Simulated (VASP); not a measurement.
Here is the system:

```xyz
2
Lattice="0.0000 3.1019 3.1019 3.1019 0.0000 3.1019 3.1019 3.1019 0.0000" Properties=species:S:1:pos:R:3 pbc="T T T"
Sr     0.0000     0.0000     0.0000
Se     3.1019     3.1019     3.1019
```

Method: PBEsol GGA, VASP's PBE PAW potentials (set 64) (plane waves; VASP). Run with 400 eV cut-off, Gaussian smearing of 0.050 eV, potentials Sr_sv Se.

What does the run give for the band gap (along the path) with the smallest direct gap where there is one?

```
Property                                Value
------------------------------------  -------
band gap (along the path)             2.02 eV
smallest direct gap (along the path)  2.62 eV
```

Total energies compare only between runs with the same potentials, cut-off and functional.

The compound is SrSe in the rock salt structure. It was relaxed first.
